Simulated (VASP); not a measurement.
All values below come from LDA (Ceperley-Alder, Perdew-Zunger), VASP's LDA PAW potentials (set 64) (plane waves; VASP).

A VASP calculation is set up with these files.

**POSCAR**
```
HfB2
1
    1.5074186635    -2.6109259685    -0.0000000000
    1.5074186635     2.6109259685     0.0000000000
    0.0000000000    -0.0000000000     3.3197894781
Hf B
1 2
Direct
  0.0000000000   1.0000000000   0.0000000000
  0.3333330000   0.6666670000   0.5000000000
  0.6666670000   0.3333330000   0.5000000000
```

### INCAR
```
SYSTEM = HfB2
PREC = Accurate; ENCUT = 620; LREAL = .FALSE.
LASPH = .TRUE.
EDIFF = 1E-6; NELM = 100; ALGO = Normal
LMAXMIX = 6
ISMEAR = 1; SIGMA = 0.1
IBRION = 2; NSW = 40; ISIF = 3
EDIFFG = -0.02; PSTRESS = 300
LWAVE = .FALSE.; LCHARG = .FALSE.
```

File KPOINTS:
```
Automatic mesh
0
gamma
 12 12 9
```

POTCAR, in this order: Hf_pv B (LDA.64 set). Program: vasp_std.

What VASP printed:

### OUTCAR
```
 ion  position               nearest neighbor table
   1  0.000  0.000  0.000-   2 2.41   3 2.41   2 2.41   3 2.41   3 2.41   3 2.41   2 2.41   2 2.41
                             3 2.41   3 2.41   2 2.41   2 2.41
   2  0.333  0.667  0.500-   3 1.74   3 1.74   3 1.74   1 2.41   1 2.41   1 2.41   1 2.41   1 2.41
                             1 2.41
   3  0.667  0.333  0.500-   2 1.74   2 1.74   2 1.74   1 2.41   1 2.41   1 2.41   1 2.41   1 2.41
                             1 2.41
  LATTYP: Found a hexagonal cell.
 ALAT       =     3.0148375479
 C/A-ratio  =     1.1011503689
 Subroutine PRICEL returns:
 Original cell was already a primitive cell.
 Subroutine GETGRP returns: Found 24 space group operations
The static configuration has the point symmetry D_6h.
The dynamic configuration has the point symmetry D_6h.
 Subroutine INISYM returns: Found 24 space group operations
 Subroutine IBZKPT returns following result:
 Found     95 irreducible k-points:

 Following reciprocal coordinates:
            Coordinates               Weight
  0.000000  0.000000  0.000000      1.000000
  0.083333 -0.000000  0.000000      6.000000
  0.166667 -0.000000  0.000000      6.000000
  0.250000  0.000000  0.000000      6.000000
  0.333333 -0.000000  0.000000      6.000000
  0.416667  0.000000  0.000000      6.000000
  0.500000  0.000000  0.000000      3.000000
  0.083333  0.083333  0.000000      6.000000
  0.166667  0.083333  0.000000     12.000000
  0.250000  0.083333  0.000000     12.000000
  0.333333  0.083333  0.000000     12.000000
  0.416667  0.083333  0.000000     12.000000
  0.166667  0.166667  0.000000      6.000000
  0.250000  0.166667  0.000000     12.000000
  0.333333  0.166667  0.000000     12.000000
  0.416667  0.166667  0.000000      6.000000
  0.250000  0.250000  0.000000      6.000000
  0.333333  0.250000  0.000000     12.000000
  0.333333  0.333333  0.000000      2.000000
  0.000000  0.000000  0.111111      2.000000
  0.083333 -0.000000  0.111111     12.000000
  0.166667 -0.000000  0.111111     12.000000
  0.250000  0.000000  0.111111     12.000000
  0.333333 -0.000000  0.111111     12.000000
  0.416667  0.000000  0.111111     12.000000
  0.500000  0.000000  0.111111      6.000000
  0.083333  0.083333  0.111111     12.000000
  0.166667  0.083333  0.111111     24.000000
  0.250000  0.083333  0.111111     24.000000
  0.333333  0.083333  0.111111     24.000000
  0.416667  0.083333  0.111111     24.000000
  0.166667  0.166667  0.111111     12.000000
  0.250000  0.166667  0.111111     24.000000
  0.333333  0.166667  0.111111     24.000000
  0.416667  0.166667  0.111111     12.000000
  0.250000  0.250000  0.111111     12.000000
  0.333333  0.250000  0.111111     24.000000
  0.333333  0.333333  0.111111      4.000000
  0.000000  0.000000  0.222222      2.000000
  0.083333 -0.000000  0.222222     12.000000
   k-points           NKPTS =     95   k-points in BZ     NKDIM =     95   number of bands    NBANDS=     12
   number of dos      NEDOS =    301   number of ions     NIONS =      3
   total plane-waves  NPLWV =  16128
   dimension x,y,z NGX =    24 NGY =   24 NGZ =   28
   dimension x,y,z NGXF=    48 NGYF=   48 NGZF=   56
   ions per type =               1   2
   PREC   = accura    normal or accurate (medium, high low for compatibility)
   ISTART =      0    job   : 0-new  1-cont  2-samecut
   ICHARG =      2    charge: 1-file 2-atom 10-const
   ISPIN  =      1    spin polarized calculation?
   LNONCOLLINEAR =      F non collinear calculations
   LSORBIT =      F    spin-orbit coupling
   INIWAV =      1    electr: 0-lowe 1-rand  2-diag
   ENCUT  =  620.0 eV  45.57 Ry    6.75 a.u.   6.12  6.12  6.74*2*pi/ulx,y,z
...
```

### OSZICAR
```
       N       E                     dE             d eps       ncg     rms          rms(c)
DAV:   1     0.354155292018E+02    0.35416E+02   -0.94121E+03  2280   0.148E+03
DAV:   2    -0.295028792086E+02   -0.64918E+02   -0.61121E+02  2884   0.274E+02
DAV:   3    -0.314135611669E+02   -0.19107E+01   -0.18860E+01  2980   0.354E+01
DAV:   4    -0.314264605104E+02   -0.12899E-01   -0.12863E-01  2724   0.313E+00
DAV:   5    -0.314265690628E+02   -0.10855E-03   -0.10851E-03  2976   0.232E-01    0.662E+01
DAV:   6    -0.288997592410E+02    0.25268E+01   -0.55315E+00  2688   0.166E+01    0.476E+01
DAV:   7    -0.288466281821E+02    0.53131E-01   -0.19533E+00  2836   0.101E+01    0.122E+01
DAV:   8    -0.287486908650E+02    0.97937E-01   -0.64105E-01  2644   0.595E+00    0.210E+00
DAV:   9    -0.287427271650E+02    0.59637E-02   -0.41865E-02  2612   0.169E+00    0.345E-01
DAV:  10    -0.287426265829E+02    0.10058E-03   -0.11294E-03  2780   0.310E-01    0.396E-01
DAV:  11    -0.287426243717E+02    0.22112E-05   -0.72301E-05  2760   0.706E-02    0.129E-01
DAV:  12    -0.287426226204E+02    0.17514E-05   -0.46381E-06  2764   0.189E-02    0.378E-02
DAV:  13    -0.287426226204E+02   -0.37744E-10   -0.16141E-07  1528   0.392E-03
   1 F= -.23849573E+02 E0= -.23849607E+02  d E =-.238496E+02
```

**OUTCAR**
```
------------------------ aborting loop because EDIFF is reached ----------------------------------------
  FORCE on cell =-STRESS in cart. coord.  units (eV):
  Direction    XX          YY          ZZ          XY          YZ          ZX
  --------------------------------------------------------------------------------------
  Total        4.9142093      4.9142102      4.8501192     -0.0000000      0.0000000     -0.0000000
  in kB      301.2973023    301.2973612    297.3678482     -0.0000000      0.0000000     -0.0000000
  external PRESSURE =      -0.0124961 kB  Pullay stress =     300.0000000 kB
  volume of cell :       26.13
      direct lattice vectors                 reciprocal lattice vectors
     1.507418663 -2.610925969  0.000000000     0.331692855 -0.191502940  0.000000000
     1.507418663  2.610925969  0.000000000     0.331692855  0.191502940  0.000000000
     0.000000000  0.000000000  3.319789478     0.000000000  0.000000000  0.301223920
 POSITION                                       TOTAL-FORCE (eV/Angst)
 -----------------------------------------------------------------------------------
      0.00000      0.00000      0.00000         0.000000     -0.000000     -0.000000
      1.50742      0.87031      1.65989        -0.000000     -0.000000      0.000000
      1.50742     -0.87031      1.65989         0.000000      0.000000     -0.000000
 -----------------------------------------------------------------------------------
    total drift:                                0.000000     -0.000000      0.000000
  FREE ENERGIE OF THE ION-ELECTRON SYSTEM (eV)
  ---------------------------------------------------
  free  energy   TOTEN  =       -28.7426226204 eV

  energy  without entropy=      -28.7427268795  energy(sigma->0) =      -28.74265737
  enthalpy is  TOTEN    =       -23.8495725723 eV   P V=        4.8930500481

 reached required accuracy - stopping structural energy minimisation
```
(Selected blocks of OUTCAR.)

**OUTCAR**
```
 val. band max:        8.8284584917   @ k =   0.1667   0.1667   0.1111

 cond. band min:       8.9105152474   @ k =   0.1667   0.1667   0.2222


 Fermi energy:         8.8651405399

 k-point     1 :       0.0000    0.0000    0.0000
  band No.  band energies     occupation
      1     -21.3719      2.00000
      2     -20.6723      2.00000
      3     -20.6723      2.00000
      4      -5.5283      2.00000
      5       5.4078      2.00000
      6       5.5178      2.00000
      7       5.5179      2.00000
      8       6.1963      2.00000
      9      13.3470      0.00000
     10      13.3473      0.00000
     11      14.1172      0.00000
     12      14.3121      0.00000

 k-point     2 :       0.0833   -0.0000    0.0000
  band No.  band energies     occupation
      1     -21.3575      2.00000
      2     -20.7595      2.00000
      3     -20.6910      2.00000
      4      -5.3558      2.00000
      5       5.1130      2.00000
      6       5.5352      2.00000
      7       5.5782      2.00000
      8       6.0029      2.00000
      9      12.8034      0.00000
     10      13.2210      0.00000
     11      13.2634      0.00000
     12      13.5881      0.00000

 k-point     3 :       0.1667   -0.0000    0.0000
  band No.  band energies     occupation
      1     -21.3180      2.00000
      2     -20.9912      2.00000
      3     -20.7419      2.00000
      4      -4.8658      2.00000
      5       4.1404      2.00000
      6       5.5414      2.00000
      7       5.5467      2.00000
      8       5.9767      2.00000
      9      11.5973      0.00000
     10      12.8991      0.00000
     11      12.8994      0.00000
     12      13.7408      0.00000

 k-point     4 :       0.2500    0.0000    0.0000
  band No.  band energies     occupation
      1     -21.2929      2.00000
      2     -21.2634      2.00000
      3     -20.8105      2.00000
      4      -4.1254      2.00000
      5       2.9524      2.00000
      6       5.0182      2.00000
...
```

Unless said otherwise, spin-orbit coupling is left out, though it shifts the bands of the heavy elements here.

The compound is HfB2 in the AlB2 type structure. It was relaxed first under an external pressure of 30 GPa.
